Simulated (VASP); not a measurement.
Input:

```
CELL_PARAMETERS angstrom
      3.94637     0.00000     0.00000
      0.00000     3.94637     0.00000
      0.00000     0.00000    30.88638
ATOMIC_POSITIONS crystal
  Ti 0.00000 0.00000 0.27640
  Ti 0.00000 0.00000 0.40417
  Ti 0.00000 0.00000 0.53194
  Ti 0.00000 0.00000 0.65971
  Pt 0.50000 0.50000 0.27640
  Pt 0.00000 0.50000 0.34029
  Pt 0.50000 0.00000 0.34029
  Pt 0.50000 0.50000 0.40417
  Pt 0.00000 0.50000 0.46806
  Pt 0.50000 0.00000 0.46806
  Pt 0.50000 0.50000 0.53194
  Pt 0.00000 0.50000 0.59583
  Pt 0.50000 0.00000 0.59583
  Pt 0.50000 0.50000 0.65971
  Pt 0.00000 0.50000 0.72360
  Pt 0.50000 0.00000 0.72360
```

Level of theory: PBE GGA, VASP's PBE PAW potentials (set 64) (plane waves; VASP). Numerical set-up: PREC = Normal, EDIFF = 1E-5, 400 eV cut-off, 7×7×1 Γ-centred mesh, first-order Methfessel-Paxton smearing of 0.10 eV, potentials Ti_sv Pt.

Task: The ions are relaxed. Give the cell that the relaxation ends in.

Result: 
```
CELL_PARAMETERS angstrom
      3.94637     0.00000     0.00000
      0.00000     3.94637     0.00000
      0.00000     0.00000    30.88638
ATOMIC_POSITIONS crystal
  Ti 0.00000 0.00000 0.27695
  Ti 0.00000 0.00000 0.40482
  Ti 0.00000 0.00000 0.53412
  Ti 0.00000 0.00000 0.66488
  Pt 0.50000 0.50000 0.27728
  Pt 0.00000 0.50000 0.33979
  Pt 0.50000 0.00000 0.33979
  Pt 0.50000 0.50000 0.40408
  Pt 0.00000 0.50000 0.46773
  Pt 0.50000 0.00000 0.46773
  Pt 0.50000 0.50000 0.53166
  Pt 0.00000 0.50000 0.59518
  Pt 0.50000 0.00000 0.59518
  Pt 0.50000 0.50000 0.65917
  Pt 0.00000 0.50000 0.72082
  Pt 0.50000 0.00000 0.72082
```

Task: How much energy does the relaxation gain?

Result: The energy (σ→0) changes by -15.9 meV/atom, in 10 ionic steps.

The cell is a thin slab with vacuum, built from Pt3Ti (L1_2): (100) face.
